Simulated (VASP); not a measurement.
Input for VASP

POSCAR:
```
Gd
1
    1.8150000000    -3.1436720000     0.0000000000
    1.8150000000     3.1436720000     0.0000000000
    0.0000000000     0.0000000000     5.7800000000
Gd
3
Direct
  0.3333330000   0.6666670000   0.2500000000
  0.6666670000   0.3333330000   0.7500000000
  0.6866670000   0.3533330000   0.7700000000
```

### KPOINTS
```
Automatic mesh
0
Gamma
9 9 5
0 0 0
```

### INCAR
```
SYSTEM = Gd
PREC = Accurate
ENCUT = 400
EDIFF = 1E-6
NELM = 40
ALGO = Normal
LREAL = .FALSE.
LASPH = .TRUE.
ISMEAR = 1
SIGMA = 0.1
GGA = PE
LMAXMIX = 6
LWAVE = .FALSE.
LCHARG = .FALSE.
ISIF = 2
```

POTCAR, in this order: Gd_3 (PBE.64 set). Program: vasp_std.

**Question.** What happens when VASP runs on this input?

**Answer.** There is a fault: one atom is typed twice, on or next to the same site. The run ends without an error.

standard output:
```
 POSCAR found type information on POSCAR Gd
 POSCAR found :  1 types and       3 ions
 Reading from existing POTCAR
 Reading from existing POTCAR
 LDA part: xc-table for (Slater+PW92), standard interpolation

 -----------------------------------------------------------------------------
|                                                                             |
|           W    W    AA    RRRRR   N    N  II  N    N   GGGG   !!!           |
|           W    W   A  A   R    R  NN   N  II  NN   N  G    G  !!!           |
|           W    W  A    A  R    R  N N  N  II  N N  N  G       !!!           |
|           W WW W  AAAAAA  RRRRR   N  N N  II  N  N N  G  GGG   !            |
|           WW  WW  A    A  R   R   N   NN  II  N   NN  G    G                |
|           W    W  A    A  R    R  N    N  II  N    N   GGGG   !!!           |
|                                                                             |
|     The distance between some ions is very small. Please check the          |
|     nearest-neighbor list in the OUTCAR file.                               |
|     I HOPE YOU KNOW WHAT YOU ARE DOING!                                     |
|                                                                             |
 -----------------------------------------------------------------------------

 POSCAR, INCAR and KPOINTS ok, starting setup
 WAVECAR not read
 entering main loop
       N       E                     dE             d eps       ncg     rms          rms(c)
DAV:   1     0.740823600980E+04    0.74082E+04   -0.13686E+04  6966   0.134E+03
DAV:   2     0.723724678815E+04   -0.17099E+03   -0.16935E+03  6932   0.421E+02
DAV:   3     0.722616612359E+04   -0.11081E+02   -0.10907E+02  9519   0.879E+01
DAV:   4     0.722596788285E+04   -0.19824E+00   -0.19732E+00 10095   0.108E+01
DAV:   5     0.722596578490E+04   -0.20980E-02   -0.20977E-02 10127   0.858E-01    0.503E+02
DAV:   6     0.726947197771E+04    0.43506E+02   -0.11786E+02  9396   0.112E+02    0.563E+01
DAV:   7     0.726725565680E+04   -0.22163E+01   -0.40338E+01  9444   0.354E+01    0.919E+01
DAV:   8     0.726769734082E+04    0.44168E+00   -0.51155E+00  9282   0.137E+01    0.208E+01
DAV:   9     0.726748421225E+04   -0.21313E+00   -0.53836E-01  8975   0.571E+00    0.213E+01
DAV:  10     0.726756318558E+04    0.78973E-01   -0.58830E-01  9716   0.310E+00    0.510E+00
DAV:  11     0.726754850783E+04   -0.14678E-01   -0.10688E-01  9982   0.148E+00    0.950E+00
DAV:  12     0.726755271531E+04    0.42075E-02   -0.57275E-02  9073   0.125E+00    0.225E+00
DAV:  13     0.726755339562E+04    0.68032E-03   -0.45615E-03  8869   0.422E-01    0.471E-01
DAV:  14     0.726755337539E+04   -0.20230E-04   -0.14173E-04  7878   0.763E-02    0.334E-01
DAV:  15     0.726755338482E+04    0.94277E-05   -0.32339E-05  9922   0.348E-02    0.217E-01
DAV:  16     0.726755338605E+04    0.12299E-05   -0.17300E-05  9085   0.266E-02    0.191E-02
DAV:  17     0.726755338598E+04   -0.73356E-07   -0.71612E-07  4416   0.530E-03
   1 F= 0.72675534E+04 E0= 0.72675543E+04  d E =-.269276E-02
```

### OUTCAR
```
------------------------ aborting loop because EDIFF is reached ----------------------------------------
  FORCE on cell =-STRESS in cart. coord.  units (eV):
  Direction    XX          YY          ZZ          XY          YZ          ZX
  --------------------------------------------------------------------------------------
  Total     2412.9671863     -0.1540901   6116.5993609     -0.0623213      0.0034617   3842.1661247
  in kB    58612.5084072     -3.7429461 148576.0906700     -1.5138231      0.0840859  93328.6600669
  external PRESSURE =   69061.6187104 kB  Pullay stress =       0.0000000 kB
  volume of cell :       65.96
      direct lattice vectors                 reciprocal lattice vectors
     1.815000000 -3.143672000  0.000000000     0.275482094 -0.159049672  0.000000000
     1.815000000  3.143672000  0.000000000     0.275482094  0.159049672  0.000000000
     0.000000000  0.000000000  5.780000000     0.000000000  0.000000000  0.173010381
 POSITION                                       TOTAL-FORCE (eV/Angst)
 -----------------------------------------------------------------------------------
      1.81500      1.04789      1.44500         0.028502     -0.009326      0.184503
      1.81500     -1.04789      4.33500    -33237.175098     -0.006050 -52921.662426
      1.88760     -1.04789      4.45060     33237.146596      0.015376  52921.477923
 -----------------------------------------------------------------------------------
    total drift:                               -0.000069      0.000022     -0.000019
  FREE ENERGIE OF THE ION-ELECTRON SYSTEM (eV)
  ---------------------------------------------------
  free  energy   TOTEN  =      7267.5533859776 eV

  energy  without entropy=     7267.5560787333  energy(sigma->0) =     7267.55428356
```
(Selected blocks of OUTCAR.)

To mend it, correct POSCAR.
File POSCAR:
```
Gd
1
    1.8150000000    -3.1436720000     0.0000000000
    1.8150000000     3.1436720000     0.0000000000
    0.0000000000     0.0000000000     5.7800000000
Gd
2
Direct
  0.3333330000   0.6666670000   0.2500000000
  0.6666670000   0.3333330000   0.7500000000
```
The mended run (PBE GGA, plane waves, VASP's PBE PAW potentials (set 64)) converges, and its OSZICAR ends with
```
   1 F= -.91691164E+01 E0= -.91707222E+01  d E =0.481764E-02
```

The compound is Gd in the hcp structure. The cell was not relaxed at this level, atoms are displaced from their ideal sites. The 4f electrons are frozen in the core of the lanthanide potential, so 4f levels, which can set the real gap, and their magnetism are missing.
